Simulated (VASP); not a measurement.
Runs of VASP 6.6.1 on LuTeBr. The cell holds a slab with vacuum, 3 atoms: a = 4.134 Å, b = 4.134 Å, c = 32.000 Å, α = 90.00°, β = 90.00°, γ = 120.00°. The cell was built by a generator and needn't be a form met in nature.

| task | cell | gap on the mesh (eV) | largest force (eV/Å) |
| --- | --- | --- | --- |
| relaxation of the atoms | atoms relaxed from: strain along x +0.050, atoms relaxed | (a) | 0.01 |
| single point | strain along x +0.050, atoms relaxed | (b) | 0.03 |
| single point | P3m1, 157.84 Å³/atom | 1.75 | 0.04 |
| single point | P3m1, 157.67 Å³/atom | 1.74 | 0.03 |

Alike in all rows: level PBE+D3(BJ); potentials or basis VASP PAW PBE potentials, release 64 (Lu, Te, Br); no spin polarisation; k mesh 9 × 9 × 1; cutoff (eV) 520; smearing gaussian 0.02 eV.

Q: Estimate the missing entries.

A: (a) 1.88; (b) 1.89.

Caveats: spin-orbit coupling is left out, which moves the levels of the heavy elements.

A k mesh can miss the band edges, and the runs leave out spin-orbit coupling on Br, Lu, Te.

Wall times with 3 atoms in the input: PBE+D3(BJ) single point (3 runs), 5.1 to 13 min each; PBE+D3(BJ) relaxation, 33 min. They ran on one MPI rank of Intel Xeon 6975P-C (Granite Rapids). Launch command: `mpirun -np 1 vasp_std > vasp.out`. This isn't a like-for-like benchmark. The hosts were shared with other jobs.
